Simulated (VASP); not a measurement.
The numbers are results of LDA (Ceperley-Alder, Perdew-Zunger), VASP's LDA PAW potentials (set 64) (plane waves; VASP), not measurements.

Input for VASP

File POSCAR:
```
MgO
1
    0.0000000000     2.0548500000     2.0548500000
    2.0548500000     0.0000000000     2.0548500000
    2.0548500000     2.0548500000     0.0000000000
Mg O
1 1
Direct
  0.0000000000   0.0000000000   0.0000000000
  0.5000000000   0.5000000000   0.5000000000
```

**INCAR**
```
! general
SYSTEM=MgO
PREC  =Accurate
ENCUT =320   ! plane-wave cut-off (eV)
LREAL =.False.   ! projection in real space or not
LASPH =.True.   ! aspherical one-centre terms

! electronic loop
EDIFF =1E-03   ! SCF stop (eV)
NELM  =100
ALGO  =Normal   ! blocked Davidson

! smearing
ISMEAR=1   ! Methfessel-Paxton
SIGMA =0.136   ! width (eV)

! ions
ISIF  =2   ! forces and stress, cell fixed

! output
LWAVE =.False.
LCHARG=.False.
```

KPOINTS:
```
K-points
0
gamma
  6 6 6
```

POTCAR, in this order: Mg O (LDA.64 set). Program: vasp_std.

The resulting files:

### OUTCAR
```
 ion  position               nearest neighbor table
   1  0.000  0.000  0.000-   2 2.05   2 2.05   2 2.05   2 2.05   2 2.05   2 2.05
   2  0.500  0.500  0.500-   1 2.05   1 2.05   1 2.05   1 2.05   1 2.05   1 2.05
  LATTYP: Found a face centered cubic cell.
 ALAT       =     4.1097000000
 Subroutine PRICEL returns:
 Original cell was already a primitive cell.
 Subroutine GETGRP returns: Found 48 space group operations
The static configuration has the point symmetry O_h .
The dynamic configuration has the point symmetry O_h .
 Subroutine INISYM returns: Found 48 space group operations
 Subroutine IBZKPT returns following result:
 Found     16 irreducible k-points:

 Following reciprocal coordinates:
            Coordinates               Weight
  0.000000  0.000000  0.000000      1.000000
  0.166667  0.000000  0.000000      8.000000
  0.333333  0.000000  0.000000      8.000000
  0.500000  0.000000  0.000000      4.000000
  0.166667  0.166667  0.000000      6.000000
  0.333333  0.166667  0.000000     24.000000
  0.500000  0.166667  0.000000     24.000000
 -0.333333  0.166667  0.000000     24.000000
 -0.166667  0.166667  0.000000     12.000000
  0.333333  0.333333  0.000000      6.000000
  0.500000  0.333333  0.000000     24.000000
 -0.333333  0.333333  0.000000     12.000000
  0.500000  0.500000  0.000000      3.000000
  0.500000  0.333333  0.166667     24.000000
 -0.333333  0.333333  0.166667     24.000000
 -0.333333  0.500000  0.166667     12.000000
   k-points           NKPTS =     16   k-points in BZ     NKDIM =     16   number of bands    NBANDS=      8
   number of dos      NEDOS =    301   number of ions     NIONS =      2
   total plane-waves  NPLWV =   5832
   dimension x,y,z NGX =    18 NGY =   18 NGZ =   18
   dimension x,y,z NGXF=    36 NGYF=   36 NGZF=   36
   ions per type =               1   1
   PREC   = accura    normal or accurate (medium, high low for compatibility)
   ISTART =      0    job   : 0-new  1-cont  2-samecut
   ICHARG =      2    charge: 1-file 2-atom 10-const
   ISPIN  =      1    spin polarized calculation?
   LNONCOLLINEAR =      F non collinear calculations
   LSORBIT =      F    spin-orbit coupling
   INIWAV =      1    electr: 0-lowe 1-rand  2-diag
   ENCUT  =  320.0 eV  23.52 Ry    4.85 a.u.   4.24  4.24  4.24*2*pi/ulx,y,z
   NELM   =    100;   NELMIN=  2; NELMDL= -5     # of ELM steps
   EDIFF  = 0.1E-02   stopping-criterion for ELM
   LREAL  =      F    real-space projection
   NLSPLINE    = F    spline interpolate recip. space projectors
   LMAXMIX     =    2 max onsite mixed and CHGCAR
   VOSKOWN=      0    Vosko Wilk Nusair interpolation
   EDIFFG = 0.1E-01   stopping-criterion for IOM
   NSW    =      0    number of steps for IOM
   NBLOCK =      1;   KBLOCK =      1    inner block; outer block
   IBRION =     -1    ionic relax: 0-MD 1-quasi-New 2-CG
   NFREE  =      0    steps in history (QN), initial steepest desc. (CG)
   ISIF   =      2    stress and relaxation
   ISYM   =      2    0-nonsym 1-usesym 2-fastsym
   TEIN   =    0.0    initial temperature
   TEBEG  =    0.0;   TEEND  =   0.0 temperature during run
   SMASS  =  -3.00    Nose mass-parameter (am)
   PSTRESS=    0.0 pullay stress
   NELECT =       8.0000    total number of electrons
   EFERMI =   0.00;   METHOD = LEGACY
   ISMEAR =     1;   SIGMA  =   0.14  broadening in eV -4-tet -1-fermi 0-gaus
   IALGO  =     38    algorithm
   LDIAG  =      T    sub-space diagonalisation (order eigenvalues)
   IMIX   =      4    mixing-type and parameters
     AMIX     =   0.40;   BMIX     =  1.00
     AMIX_MAG =   1.60;   BMIX_MAG =  1.00
     AMIN     =   0.10
   GGA     = CA    functional components
   VOSKOWN =     0    Vosko Wilk Nusair interpolation
   LHFCALC =     F    Hartree Fock is set to
...
```

File OSZICAR:
```
       N       E                     dE             d eps       ncg     rms          rms(c)
DAV:   1    -0.493837271034E+01   -0.49384E+01   -0.38185E+03   336   0.583E+02
DAV:   2    -0.148779944875E+02   -0.99396E+01   -0.98724E+01   304   0.858E+01
DAV:   3    -0.149566685297E+02   -0.78674E-01   -0.79013E-01   344   0.693E+00
DAV:   4    -0.149567071698E+02   -0.38640E-04   -0.38640E-04   336   0.166E-01
DAV:   5    -0.149567071762E+02   -0.63628E-08   -0.63247E-08   256   0.198E-03    0.646E+00
DAV:   6    -0.136410976428E+02    0.13156E+01   -0.72511E+00   256   0.182E+01    0.233E+00
DAV:   7    -0.135886712720E+02    0.52426E-01   -0.24992E-02   256   0.167E+00    0.137E+00
DAV:   8    -0.135605738262E+02    0.28097E-01   -0.20298E-02   256   0.181E+00    0.915E-02
DAV:   9    -0.135605594978E+02    0.14328E-04   -0.86970E-05   128   0.948E-02
   1 F= -.13560559E+02 E0= -.13560622E+02  d E =0.188322E-03
```

File OUTCAR:
```
------------------------ aborting loop because EDIFF is reached ----------------------------------------
  FORCE on cell =-STRESS in cart. coord.  units (eV):
  Direction    XX          YY          ZZ          XY          YZ          ZX
  --------------------------------------------------------------------------------------
  Total       -2.6255582     -2.6255582     -2.6255582     -0.0000000      0.0000000      0.0000000
  in kB     -242.4163268   -242.4163268   -242.4163268     -0.0000000      0.0000000      0.0000000
  external PRESSURE =    -242.4163268 kB  Pullay stress =       0.0000000 kB
  volume of cell :       17.35
      direct lattice vectors                 reciprocal lattice vectors
     0.000000000  2.054850000  2.054850000    -0.243326764  0.243326764  0.243326764
     2.054850000  0.000000000  2.054850000     0.243326764 -0.243326764  0.243326764
     2.054850000  2.054850000  0.000000000     0.243326764  0.243326764 -0.243326764
  FREE ENERGIE OF THE ION-ELECTRON SYSTEM (eV)
  ---------------------------------------------------
  free  energy   TOTEN  =       -13.5605594978 eV

  energy  without entropy=      -13.5607478196  energy(sigma->0) =      -13.56062227
```
(Selected blocks of OUTCAR.)

At this cut-off the stress carries a large Pulay error, which pulls relaxed volumes low. Here it outweighs the true stress: the cell is smaller than LDA's own equilibrium cell, so the converged pressure would be positive, and the negative pressure printed above is an artefact of the low cut-off.

The structure is rock-salt MgO from a computed database's entry, with its cell scaled; how it stands against other phases isn't given here. The cell was not relaxed at this level. The k-mesh is coarse (spacing up to 0.44 per Å, 2π included), so the numbers may not be converged in it. The run is one of a series of settings (EDIFF = 1E-03, ENCUT = 320, GGA removed, ISMEAR = 1, SIGMA = 0.136, KPOINTS 6×6×6 Γ-centred mesh, POTCAR Mg O (LDA.64 set) against the base run), some of them coarse on purpose.
